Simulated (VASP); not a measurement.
VASP runs on Cd (space group P6_3/mmc) share one base input (PBE GGA, plane waves, VASP's PBE PAW potentials (set 64)) and change the settings named in each case.

### KPOINTS
```
Automatic mesh
0
Gamma
8 8 3
0 0 0
```

**POSCAR**
```
Cd
1
    3.1887040000     0.0000000000     0.0000000000
   -1.5943510000     2.7614980000     0.0000000000
    0.0000000000     0.0000000000    10.2596750000
Cd
4
Direct
  0.0000000000   0.0000000000   0.0000000000
  0.0000000000   0.0000000000   0.5000000000
  0.3333330000   0.6666670000   0.2500000000
  0.6666670000   0.3333330000   0.7500000000
```

INCAR:
```
SYSTEM  =  Cd
PREC  =  Accurate; ENCUT  =  300; LREAL  =  .FALSE.
LASPH  =  .TRUE.
EDIFF  =  1E-6; NELM  =  100; ALGO  =  Normal
LMAXMIX  =  4
ISMEAR  =  0; SIGMA  =  0.1
GGA  =  PE
ISIF  =  2
LWAVE  =  .FALSE.; LCHARG  =  .FALSE.
```

POTCAR, in this order: Cd (PBE.64 set). Program: vasp_std.

| change | E(σ→0) (eV/atom) | pressure (GPa) | −TS (eV) |
|---|---|---|---|
| base run | -0.7514 | 0.17 | -0.0091 |
| GGA removed, POTCAR Cd (LDA.64 set) | -1.4635 | -6.26 | -0.0096 |
| GGA_COMPAT = .FALSE., LNONCOLLINEAR = .TRUE., LSORBIT = .TRUE., MAGMOM = 0.0 0.0 0.0 0.0 0.0 0.0 0.0 0.0 0.0 0.0 0.0 0.0, program vasp_ncl | -0.7793 | (withheld) | (withheld) |
| KPOINTS 5×5×2 Γ-centred mesh | -0.7472 | -0.32 | -0.0133 |

Problem. Complete the blanks.

Solution. 
- GGA_COMPAT = .FALSE., LNONCOLLINEAR = .TRUE., LSORBIT = .TRUE., MAGMOM = 0.0 0.0 0.0 0.0 0.0 0.0 0.0 0.0 0.0 0.0 0.0 0.0, program vasp_ncl, pressure (GPa): 0.04
- GGA_COMPAT = .FALSE., LNONCOLLINEAR = .TRUE., LSORBIT = .TRUE., MAGMOM = 0.0 0.0 0.0 0.0 0.0 0.0 0.0 0.0 0.0 0.0 0.0 0.0, program vasp_ncl, −TS (eV): -0.0090

Energies of different potentials or functionals have different zeros.  At 300 eV the pressure can carry a Pulay error.

Left out are runs that ran out of time, are held back, or changed the cell or the kind of run, fixed moments of cells without a moment, rows past the twelfth, gaps on odd meshes, pressures of charged cells and columns that move by less than the noise.

The structure was generated: Cd was put into an ordered model structure, which need not be its known phase. The cell was not relaxed at this level, its lattice was scaled by up to 2.5 %.
